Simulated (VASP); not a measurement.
Here is the system:

```yaml
crystal:
  lattice:
    - [0.06143, 3.07170, 3.07170]
    - [3.13313, 0.00000, 3.13313]
    - [3.07170, 3.07170, 0.06143]
  atoms:
    - { symbol: Hg, position: [0.00000, 0.00000, 0.00000] }
    - { symbol: Se, position: [0.25000, 0.25000, 0.25000] }
```

All values below come from PBEsol GGA, VASP's PBE PAW potentials (set 64) (plane waves; VASP 6.6.1). Run with 480 eV cut-off, 10×10×10 Γ-centred mesh, first-order Methfessel-Paxton smearing of 0.10 eV, potentials Hg Se.

Task: Give the stress tensor in GPa (positive for a compressed cell).

Result: 
```
 0.19   0.00  -1.68
 0.00   0.15   0.00
-1.68   0.00   0.19
```
The pressure is its mean diagonal, 0.18 GPa.

The compound is HgSe in the zinc blende structure. This cell was strained or had an atom moved on purpose.
